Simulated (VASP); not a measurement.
Computed with PBEsol GGA, VASP's PBE PAW potentials (set 64) (plane waves; VASP).

Input for VASP

**KPOINTS**
```
Automatic mesh
0
Gamma
11 11 11
0 0 0
```

POSCAR:
```
SnTe
1.0
  0.0000000000   2.8950386639   2.8950386639
  2.8950386639   0.0000000000   2.8950386639
  2.8950386639   2.8950386639   0.0000000000
Sn Te
1 1
Cartesian
  0.0000000000   0.0000000000   0.0000000000
  2.8950386639   2.8950386639   2.8950386639
```

**INCAR**
```
# general
SYSTEM =SnTe
PREC   =Accurate
ENCUT  =500
LREAL  =.False.
LASPH  =.True.

# electronic loop
EDIFF  =1E-6
NELM   =100
ALGO   =Normal
LMAXMIX=4

# smearing
ISMEAR =1
SIGMA  =0.1

# functional
GGA    =PS

# ions
IBRION =2
NSW    =40
ISIF   =3
EDIFFG =-0.02
PSTRESS=300

# output
LWAVE  =.False.
LCHARG =.False.
```

POTCAR, in this order: Sn_d Te (PBE.64 set). Program: vasp_std.

The run wrote:

### OUTCAR
```
 ion  position               nearest neighbor table
   1  0.000  0.000  0.000-   2 2.90   2 2.90   2 2.90   2 2.90   2 2.90   2 2.90
   2  0.500  0.500  0.500-   1 2.90   1 2.90   1 2.90   1 2.90   1 2.90   1 2.90
  LATTYP: Found a face centered cubic cell.
 ALAT       =     5.7900773278
 Subroutine PRICEL returns:
 Original cell was already a primitive cell.
 Subroutine GETGRP returns: Found 48 space group operations
The static configuration has the point symmetry O_h .
The dynamic configuration has the point symmetry O_h .
 Subroutine INISYM returns: Found 48 space group operations
 Subroutine IBZKPT returns following result:
 Found     56 irreducible k-points:

 Following reciprocal coordinates:
            Coordinates               Weight
  0.000000  0.000000  0.000000      1.000000
  0.090909  0.000000  0.000000      8.000000
  0.181818  0.000000  0.000000      8.000000
  0.272727  0.000000  0.000000      8.000000
  0.363636  0.000000  0.000000      8.000000
  0.454545  0.000000  0.000000      8.000000
  0.090909  0.090909  0.000000      6.000000
  0.181818  0.090909  0.000000     24.000000
  0.272727  0.090909  0.000000     24.000000
  0.363636  0.090909  0.000000     24.000000
  0.454545  0.090909  0.000000     24.000000
 -0.454545  0.090909  0.000000     24.000000
 -0.363636  0.090909  0.000000     24.000000
 -0.272727  0.090909  0.000000     24.000000
 -0.181818  0.090909  0.000000     24.000000
 -0.090909  0.090909  0.000000     12.000000
  0.181818  0.181818  0.000000      6.000000
  0.272727  0.181818  0.000000     24.000000
  0.363636  0.181818  0.000000     24.000000
  0.454545  0.181818  0.000000     24.000000
 -0.454545  0.181818  0.000000     24.000000
 -0.363636  0.181818  0.000000     24.000000
 -0.272727  0.181818  0.000000     24.000000
 -0.181818  0.181818  0.000000     12.000000
...
```

OSZICAR:
```
       N       E                     dE             d eps       ncg     rms          rms(c)
DAV:   1     0.124143542817E+03    0.12414E+03   -0.96511E+03  1598   0.175E+03
DAV:   2     0.250503763690E+01   -0.12164E+03   -0.11888E+03  1634   0.388E+02
DAV:   3    -0.743362736560E+01   -0.99387E+01   -0.98016E+01  2078   0.972E+01
DAV:   4    -0.767144333839E+01   -0.23782E+00   -0.23757E+00  1820   0.163E+01
DAV:   5    -0.768111469936E+01   -0.96714E-02   -0.96712E-02  2246   0.314E+00    0.884E+00
DAV:   6    -0.765503496949E+01    0.26080E-01   -0.26489E-02  2294   0.208E+00    0.543E+00
DAV:   7    -0.764617864616E+01    0.88563E-02   -0.20212E-02  2034   0.158E+00    0.187E-01
DAV:   8    -0.764559184680E+01    0.58680E-03   -0.30996E-03  2134   0.741E-01    0.135E-01
DAV:   9    -0.764562362777E+01   -0.31781E-04   -0.21784E-04  1856   0.983E-02    0.638E-02
DAV:  10    -0.764562234905E+01    0.12787E-05   -0.54205E-06  1970   0.208E-02    0.291E-02
DAV:  11    -0.764562190924E+01    0.43981E-06   -0.43365E-06  1694   0.111E-02
   1 F= 0.14410275E+01 E0= 0.14412132E+01  d E =0.144103E+01
       N       E                     dE             d eps       ncg     rms          rms(c)
DAV:   1    -0.144845808539E+02   -0.68390E+01   -0.15493E+02  2024   0.187E+02    0.218E+01
DAV:   2    -0.676028247328E+01    0.77243E+01   -0.17131E+01  1964   0.142E+02    0.764E+00
DAV:   3    -0.542134189798E+01    0.13389E+01   -0.24845E+00  1974   0.318E+01    0.233E+00
DAV:   4    -0.528827855786E+01    0.13306E+00   -0.32737E-01  2454   0.662E+00    0.169E+00
DAV:   5    -0.528110886785E+01    0.71697E-02   -0.12049E-02  1834   0.108E+00    0.108E+00
DAV:   6    -0.527700895758E+01    0.40999E-02   -0.34791E-03  2464   0.859E-01    0.840E-02
DAV:   7    -0.527691367453E+01    0.95283E-04   -0.34708E-04  1852   0.168E-01    0.465E-02
DAV:   8    -0.527690669833E+01    0.69762E-05   -0.52101E-05  1956   0.646E-02    0.232E-02
DAV:   9    -0.527690478258E+01    0.19158E-05   -0.39330E-06  1808   0.287E-02    0.103E-02
DAV:  10    -0.527690415014E+01    0.63244E-06   -0.84646E-07   940   0.731E-03
   2 F= 0.19582528E+01 E0= 0.19584616E+01  d E =0.517225E+00
       N       E                     dE             d eps       ncg     rms          rms(c)
DAV:   1    -0.111950735952E+02   -0.59182E+01   -0.10530E+02  2030   0.246E+02    0.126E+01
DAV:   2    -0.807781797041E+01    0.31173E+01   -0.57332E+00  1958   0.441E+01    0.537E+00
DAV:   3    -0.721562109341E+01    0.86220E+00   -0.22650E+00  2158   0.255E+01    0.748E-01
DAV:   4    -0.718366776738E+01    0.31953E-01   -0.90662E-02  1924   0.269E+00    0.126E+00
DAV:   5    -0.717306045806E+01    0.10607E-01   -0.47011E-03  2386   0.770E-01    0.625E-01
DAV:   6    -0.717136622339E+01    0.16942E-02   -0.30968E-03  1934   0.928E-01    0.580E-02
DAV:   7    -0.717134381245E+01    0.22411E-04   -0.45735E-05  1694   0.689E-02    0.153E-02
DAV:   8    -0.717134403243E+01   -0.21998E-06   -0.57563E-06  1964   0.175E-02
   3 F= 0.13356671E+01 E0= 0.13359716E+01  d E =-.105360E+00
       N       E                     dE             d eps       ncg     rms          rms(c)
DAV:   1    -0.714554937581E+01    0.25794E-01   -0.38698E-02  2006   0.375E+00    0.257E-01
DAV:   2    -0.714412576462E+01    0.14236E-02   -0.24197E-03  1922   0.103E+00    0.109E-01
DAV:   3    -0.714377488584E+01    0.35088E-03   -0.87219E-04  1946   0.556E-01    0.196E-02
DAV:   4    -0.714376549774E+01    0.93881E-05   -0.40454E-05  1912   0.599E-02    0.238E-02
DAV:   5    -0.714376275222E+01    0.27455E-05   -0.20324E-06  1470   0.162E-02    0.744E-03
DAV:   6    -0.714376300036E+01   -0.24814E-06   -0.63764E-07   784   0.120E-02
   4 F= 0.13352518E+01 E0= 0.13355210E+01  d E =-.105776E+00
       N       E                     dE             d eps       ncg     rms          rms(c)
DAV:   1    -0.713153480353E+01    0.12228E-01   -0.78783E-03  2006   0.170E+00    0.117E-01
DAV:   2    -0.713124334507E+01    0.29146E-03   -0.49450E-04  1922   0.467E-01    0.491E-02
DAV:   3    -0.713117242819E+01    0.70917E-04   -0.17824E-04  1952   0.252E-01    0.883E-03
DAV:   4    -0.713117105227E+01    0.13759E-05   -0.82832E-06  1880   0.271E-02    0.107E-02
DAV:   5    -0.713117090024E+01    0.15204E-06   -0.28524E-07   796   0.729E-03
   5 F= 0.13352165E+01 E0= 0.13354658E+01  d E =-.105811E+00
```

**OUTCAR**
```
------------------------ aborting loop because EDIFF is reached ----------------------------------------
  FORCE on cell =-STRESS in cart. coord.  units (eV):
  Direction    XX          YY          ZZ          XY          YZ          ZX
  --------------------------------------------------------------------------------------
  Total        8.4846618      8.4846618      8.4846618      0.0000000      0.0000000      0.0000000
  in kB      300.6475370    300.6475370    300.6475370      0.0000000      0.0000000      0.0000000
  external PRESSURE =       0.6475370 kB  Pullay stress =     300.0000000 kB
  volume of cell :       45.22
      direct lattice vectors                 reciprocal lattice vectors
    -0.000000000  2.827607707  2.827607707    -0.176827924  0.176827924  0.176827924
     2.827607707  0.000000000  2.827607707     0.176827924 -0.176827924  0.176827924
     2.827607707  2.827607707 -0.000000000     0.176827924  0.176827924 -0.176827924
 POSITION                                       TOTAL-FORCE (eV/Angst)
 -----------------------------------------------------------------------------------
      0.00000      0.00000      0.00000         0.000000      0.000000      0.000000
      2.82761      2.82761      2.82761         0.000000      0.000000     -0.000000
 -----------------------------------------------------------------------------------
    total drift:                               -0.000000      0.000000      0.000000
  FREE ENERGIE OF THE ION-ELECTRON SYSTEM (eV)
  ---------------------------------------------------
  free  energy   TOTEN  =        -7.1311709002 eV

  energy  without entropy=       -7.1304232182  energy(sigma->0) =       -7.13092167
  enthalpy is  TOTEN    =         1.3352165290 eV   P V=        8.4663874293

 reached required accuracy - stopping structural energy minimisation
```
(Selected blocks of OUTCAR.)

CONTCAR:
```
SnTe
   1.00000000000000
    -0.0000000000000000    2.8276077073355852    2.8276077073355852
     2.8276077073355852    0.0000000000000000    2.8276077073355852
     2.8276077073355852    2.8276077073355852   -0.0000000000000000
  Sn              Te
     1     1
Direct
     0.0000000000000000    0.0000000000000000    0.0000000000000000
     0.5000000000000000    0.5000000000000000    0.5000000000000000
```

File OUTCAR:
```
 val. band max:       11.5076112344   @ k =  -0.3636   0.0909   0.0000

 cond. band min:      11.6141067617   @ k =  -0.4545   0.1818   0.0909


 Fermi energy:        11.5938905580

 k-point     1 :       0.0000    0.0000    0.0000
  band No.  band energies     occupation
      1     -10.6504      2.00000
      2     -10.6504      2.00000
      3     -10.6152      2.00000
      4     -10.6152      2.00000
      5     -10.6152      2.00000
      6      -4.1953      2.00000
      7       8.4670      2.00000
      8       8.4670      2.00000
      9       8.4670      2.00000
     10       8.5951      2.00000
     11      15.5350      0.00000
     12      15.6436      0.00000
     13      15.6436      0.00000
     14      15.6436      0.00000

 k-point     2 :       0.0909    0.0000    0.0000
  band No.  band energies     occupation
      1     -10.6523      2.00000
      2     -10.6523      2.00000
      3     -10.6150      2.00000
      4     -10.6134      2.00000
      5     -10.6134      2.00000
      6      -4.0880      2.00000
      7       6.8661      2.00000
      8       8.4792      2.00000
      9       8.4792      2.00000
     10       9.9681      2.00000
     11      14.8395      0.00000
     12      14.8616      0.00000
     13      14.8616      0.00000
     14      15.6571      0.00000

 k-point     3 :       0.1818    0.0000    0.0000
  band No.  band energies     occupation
      1     -10.6580      2.00000
      2     -10.6580      2.00000
      3     -10.6147      2.00000
      4     -10.6081      2.00000
      5     -10.6081      2.00000
      6      -3.7701      2.00000
      7       5.1553      2.00000
      8       8.5269      2.00000
      9       8.5269      2.00000
     10      10.9136      2.00000
     11      13.7423      0.00000
     12      13.7423      0.00000
     13      14.0685      0.00000
     14      15.7507      0.00000

 k-point     4 :       0.2727    0.0000    0.0000
  band No.  band energies     occupation
...
```

The band edges printed above are only those on the k-mesh, which misses the L point, and smearing leaves states near the Fermi level partly filled. Their spacing is thus no sign of a real gap, and the run counts as metallic. Energy and stress use the plane-wave basis of the starting cell. Unless said otherwise, spin-orbit coupling is left out, though it shifts the bands of the heavy elements here.

The structure was generated: SnTe was put into the rock salt type (Fm-3m), its known phase at ambient conditions. This run relaxes it under an external pressure of 30 GPa, where real SnTe has already transformed to other structures, so the compressed rock salt cell is hypothetical. Symmetry was kept, so distortions that lower it aren't found.
